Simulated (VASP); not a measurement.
# Li (P6/mmm) in VASP: further runs

Runs on Li. Level: LDA. Tasks: single point.

Everything below comes from runs of VASP 6.6.1. Logs are shortened: lines on timing, memory, paths and dates and some standing lists are left out, and cuts for length are marked.

### Step 1. The crystal as given

Symmetry: P6/mmm, No. 191, hexagonal system. Conventional cell: a = 4.828 Å, b = 4.828 Å, c = 2.818 Å, α = 90.00°, β = 90.00°, γ = 120.00°. Around Li (site symmetry 6/mmm) lie 14 Li at 2.82 to 3.12 Å. Li (site symmetry -6m2) is surrounded by 11 Li at 2.79 to 3.12 Å.

The cell was built by a generator and needn't be a form met in nature.

### Step 2. Single point, LDA

Input file INCAR:

```
SYSTEM = Li
PREC = Accurate ; ENCUT = 520
EDIFF = 1E-7 ; ISMEAR = -1
SIGMA = 0.1 ; LREAL = .False.
LASPH = .True. ; NELM = 100
ALGO = Normal ; ISIF = 2
LWAVE = .False. ; LCHARG = .True.
GGA = CA ; LELF = .True.
LVHAR = .True. ; NBANDS = 12
```

Input file KPOINTS:

```
regular mesh
0
Gamma
  7 7 10
  0 0 0
```

Input file POSCAR:

```
Li
1.0
    4.8284313634      0.0000000000      0.0000000000
   -2.4142156817      4.1815442211      0.0000000000
    0.0000000000      0.0000000000      2.8183208535
Li
3
Direct
    0.0000000000      0.0000000000      1.0000000000
    0.3333333333      0.6666666667      0.5000000000
    0.6666666667      0.3333333333      0.5000000000
```

Potentials or basis: VASP PAW LDA potentials, release 64 (Li_sv).

Run with:

```bash
$ cat potpaw_LDA.64/Li_sv/POTCAR > POTCAR
$ mpirun -np 1 vasp_std > vasp.out
```

OUTCAR:

```text
SYSTEM = Li
   PREC = Accurate
   ENCUT = 520
   EDIFF = 1E-7
   ISMEAR = -1
   LREAL = .False.
   LASPH = .True.
   NELM = 100
   ISIF = 2
   GGA = CA

 ion  position               nearest neighbor table
   1  0.000  0.000  0.000-
   2  0.333  0.667  0.500-
   3  0.667  0.333  0.500-

  LATTYP: Found a hexagonal cell.
 ALAT       =     4.8284313634
 C/A-ratio  =     0.5836928479

  Lattice vectors:

 A1 = (   4.8284313634,   0.0000000000,   0.0000000000)
 A2 = (  -2.4142156817,   4.1815442211,   0.0000000000)
 A3 = (   0.0000000000,   0.0000000000,   2.8183208535)

Analysis of symmetry for initial positions (statically):
=====================================================================
 Subroutine PRICEL returns:
 Original cell was already a primitive cell.

 Routine SETGRP: Setting up the symmetry group for a
 hexagonal supercell.

 Subroutine GETGRP returns: Found 24 space group operations
 (whereof 24 operations were pure point group operations)
 out of a pool of 24 trial point group operations.

The static configuration has the point symmetry D_6h.

Analysis of symmetry for dynamics (positions and initial velocities):
=====================================================================
 Subroutine PRICEL returns:
 Original cell was already a primitive cell.

 Routine SETGRP: Setting up the symmetry group for a
 hexagonal supercell.

 Subroutine GETGRP returns: Found 24 space group operations
 (whereof 24 operations were pure point group operations)
 out of a pool of 24 trial point group operations.

The dynamic configuration has the point symmetry D_6h.

 Subroutine INISYM returns: Found 24 space group operations
 (whereof 24 operations are pure point group operations),
 and found     1 'primitive' translations

----------------------------------------------------------------------------------------

                                     Primitive cell

  volume of cell :      56.9027

  direct lattice vectors                    reciprocal lattice vectors
     4.828431363  0.000000000  0.000000000     0.207106599  0.119573051  0.000000000
    -2.414215682  4.181544221  0.000000000     0.000000000  0.239146102  0.000000000
     0.000000000  0.000000000  2.818320853     0.000000000  0.000000000  0.354821205

  length of vectors
     4.828431363  4.828431363  2.818320853     0.239146102  0.239146102  0.354821205

  position of ions in fractional coordinates (direct lattice)
     0.000000000  0.000000000  0.000000000
     0.333333333  0.666666667  0.500000000
     0.666666667  0.333333333  0.500000000

  ion indices of the primitive-cell ions
   primitive index   ion index
                 1           1
                 2           2
                 3           3

----------------------------------------------------------------------------------------

 KPOINTS: regular mesh

Automatic generation of k-mesh.
 Grid dimensions read from file:
 generate k-points for:    7    7   10

 Generating k-lattice:

  Cartesian coordinates                     Fractional coordinates (reciprocal lattice)
     0.029586657  0.017081864  0.000000000     0.142857143 -0.000000000  0.000000000
     0.000000000  0.034163729  0.000000000     0.000000000  0.142857143  0.000000000
     0.000000000  0.000000000  0.035482120     0.000000000  0.000000000  0.100000000

  Length of vectors
     0.034163729  0.034163729  0.035482120

  Shift w.r.t. Gamma in fractional coordinates (k-lattice)
     0.000000000  0.000000000  0.000000000

 Subroutine IBZKPT returns following result:
 ===========================================

 Found     48 irreducible k-points:

 Following reciprocal coordinates:
            Coordinates               Weight
  0.000000  0.000000  0.000000      1.000000
  0.142857  0.000000  0.000000      6.000000
  0.285714  0.000000  0.000000      6.000000
  0.428571  0.000000  0.000000      6.000000
  0.142857  0.142857  0.000000      6.000000
  0.285714  0.142857  0.000000     12.000000
[... 16 lines left out ...]
  0.428571  0.142857  0.200000     12.000000
  0.285714  0.285714  0.200000     12.000000
 [... further k-points ...]
   k-points           NKPTS =     48   k-points in BZ     NKDIM =     48   number of bands    NBANDS=     12
   number of dos      NEDOS =    301   number of ions     NIONS =      3
   total plane-waves  NPLWV =  31104
   dimension x,y,z NGX =    36 NGY =   36 NGZ =   24
   dimension x,y,z NGXF=    72 NGYF=   72 NGZF=   48
   ions per type =               3
   NGX,Y,Z   is equivalent  to a cutoff of  12.40, 12.40, 14.16 a.u.
   NGXF,Y,Z  is equivalent  to a cutoff of  24.79, 24.79, 28.31 a.u.
 SYSTEM =  Li
   PREC   = accura    normal or accurate (medium, high low for compatibility)
   ISTART =      0    job   : 0-new  1-cont  2-samecut
   ICHARG =      2    charge: 1-file 2-atom 10-const
   ISPIN  =      1    spin polarized calculation?
   LNONCOLLINEAR =      F non collinear calculations
   LSORBIT =      F    spin-orbit coupling
   LASPH  =      T    aspherical Exc in radial PAW
   ENCUT  =  520.0 eV  38.22 Ry    6.18 a.u.   8.98  8.98  5.24*2*pi/ulx,y,z
   NELM   =    100;   NELMIN=  2; NELMDL= -5     # of ELM steps
   EDIFF  = 0.1E-06   stopping-criterion for ELM
   LREAL  =      F    real-space projection
   EDIFFG = 0.1E-05   stopping-criterion for IOM
   NSW    =      0    number of steps for IOM
   IBRION =     -1    ionic relax: 0-MD 1-quasi-New 2-CG
   NFREE  =      0    steps in history (QN), initial steepest desc. (CG)
   ISIF   =      2    stress and relaxation
   ISYM   =      2    0-nonsym 1-usesym 2-fastsym
   POTIM  = 0.5000    time-step for ionic-motion
   TEBEG  =    0.0;   TEEND  =   0.0 temperature during run
   PSTRESS=    0.0 pullay stress
   NELECT =       9.0000    total number of electrons
   NUPDOWN=      -1.0000    fix difference up-down
   EMIN   =  10.00;   EMAX   =-10.00  energy-range for DOS
   EFERMI =   0.00;   METHOD = LEGACY
   ISMEAR =    -1;   SIGMA  =   0.10  broadening in eV -4-tet -1-fermi 0-gaus
   EFERMI_NEDOS =   21; number of points for ismear=-14 and -15
   IALGO  =     38    algorithm
   IMIX   =      4    mixing-type and parameters
     AMIX     =   0.40;   BMIX     =  1.00
     AMIX_MAG =   1.60;   BMIX_MAG =  1.00
  volume/ion in A,a.u.               =      18.97       128.00
  Fermi-wavevector in a.u.,A,eV,Ry     =   0.885342  1.673055 10.664671  0.783831
  Thomas-Fermi vector in A             =   2.006363
   LORBIT       =      0    0 simple, 1 ext, 2 COOP (PROOUT), +10 PAW based schemes
   GGA     = CA    functional components
   LHFCALC =     F    Hartree Fock is set to
   AEXX    =    0.0000 exact exchange contribution
   IVDW    =     0    specifies the selected vdW correction
   LEPSILON=     F    determine dielectric tensor
   LRPA    =     F    only Hartree local field effects (RPA)
 non-spin polarized calculation
  energy-cutoff  :      520.00
  volume of cell :       56.90
 maximum number of plane-waves:      1553
 NGX is ok and might be reduce to    36
   NGX = 17   NGY = 17   NGZ = 11

 number of electron       9.0000037 magnetization

 Free energy of the ion-electron system (eV)
  ---------------------------------------------------
  ext. energy  EPLUGINS =         0.00000000
  ---------------------------------------------------
  free energy    TOTEN  =        -6.12260930 eV

  energy without entropy =       -6.07691069  energy(sigma->0) =       -6.09976000

 E-fermi :   0.8270     XC(G=0):  -7.3136

 val. band max:        0.8014251104   @ k =   0.2857   0.2857   0.3000
 cond. band min:       0.8482849578   @ k =   0.2857   0.2857   0.4000
 fundamental gap:      0.0468598474
 Fermi energy:         0.8270295879

 k-point     1 :       0.0000    0.0000    0.0000
  band No.  band energies     occupation
      1     -44.7883      2.00000
      2     -44.7589      2.00000
      3     -44.6681      2.00000
      4      -2.7796      2.00000
      5       2.9278      0.00000
      6       2.9278      0.00000
      7       2.9880      0.00000
      8       2.9880      0.00000
      9       7.0274      0.00000
     10       7.2180      0.00000
     11      11.3660      0.00000
     12      15.5135      0.00000

 k-point     2 :       0.1429    0.0000    0.0000
  band No.  band energies     occupation
      1     -44.7869      2.00000
      2     -44.7602      2.00000
      3     -44.6682      2.00000
      4      -2.6546      2.00000
      5       1.6378      0.00060
      6       1.9252      0.00003
      7       3.8532      0.00000
      8       4.3297      0.00000
      9       7.4824      0.00000
     10       7.6890      0.00000
     11      11.5257      0.00000
     12      14.5733      0.00000

 k-point     3 :       0.2857    0.0000    0.0000
  band No.  band energies     occupation
      1     -44.7831      2.00000
      2     -44.7635      2.00000
      3     -44.6686      2.00000
      4      -2.2796      2.00000
      5       0.3362      1.98535
      6       1.2358      0.03301
      7       4.1156      0.00000
      8       6.0330      0.00000
      9       8.3935      0.00000
     10       9.2643      0.00000
     11      12.0006      0.00000
     12      12.7916      0.00000
[... 286 lines left out ...]
 k-point    23 :       0.4286    0.1429    0.2000
  band No.  band energies     occupation
      1     -44.7711      2.00000
      2     -44.7638      2.00000
      3     -44.6634      2.00000
      4      -0.6035      2.00000
      5      -0.5671      2.00000
      6       1.0398      0.21287
      7       5.0183      0.00000
      8       8.0340      0.00000
      9       8.6681      0.00000
     10       9.5909      0.00000
     11       9.9758      0.00000
     12      10.3101      0.00000

 k-point    24 :       0.2857    0.2857    0.2000
  band No.  band energies     occupation
      1     -44.7700      2.00000
      2     -44.7649      2.00000
      3     -44.6634      2.00000
      4      -0.7168      2.00000
      5       0.1252      1.99821
      6       0.1842      1.99677
      7       6.5163      0.00000
      8       6.6386      0.00000
      9       8.2900      0.00000
     10       9.7403      0.00000
     11       9.9284      0.00000
     12      10.4095      0.00000

 [... further k-points ...]
[... 5 lines left out ...]
  --------------------------------------------------------------------------------------
  -------------------------------------------------------------------------------------
  Total       -0.0362507     -0.0362507     -0.0302671      0.0000000      0.0000000     -0.0000000
  in kB       -1.0206909     -1.0206909     -0.8522132      0.0000000      0.0000000     -0.0000000
  external PRESSURE =      -0.9645316 kB  Pullay stress =       0.0000000 kB

 VOLUME and BASIS-vectors are now :
 -----------------------------------------------------------------------------
  energy-cutoff  :      520.00
  volume of cell :       56.90
      direct lattice vectors                 reciprocal lattice vectors
     4.828431363  0.000000000  0.000000000     0.207106599  0.119573051  0.000000000
    -2.414215682  4.181544221  0.000000000     0.000000000  0.239146102  0.000000000
     0.000000000  0.000000000  2.818320853     0.000000000  0.000000000  0.354821205

 POSITION                                       TOTAL-FORCE (eV/Angst)
 -----------------------------------------------------------------------------------
      0.00000      0.00000      0.00000        -0.000000      0.000000      0.000000
     -0.00000      2.78770      1.40916         0.000000     -0.000000      0.000000
      2.41422      1.39385      1.40916        -0.000000      0.000000     -0.000000
 -----------------------------------------------------------------------------------
    total drift:                                0.000000      0.000000     -0.000000

  FREE ENERGIE OF THE ION-ELECTRON SYSTEM (eV)
  ---------------------------------------------------
  free  energy   TOTEN  =        -6.1226093012 eV

  energy  without entropy=       -6.0769106899  energy(sigma->0) =       -6.09976000
```

It took 18 s on 1 thread of Intel Xeon 6975P-C, shared host; peak memory 0.16 GiB.

Results:

```yaml
Free_energy: -6.1226 eV
Band_gap_on_the_k_mesh: none (metal or under the smearing width)
```

Caveat: the cutoff is under 1.25 times the usual one of these potentials, so pressure, stress and relaxed cells hold a basis-set (Pulay) error.

(Part 1 of 2 ends here.)
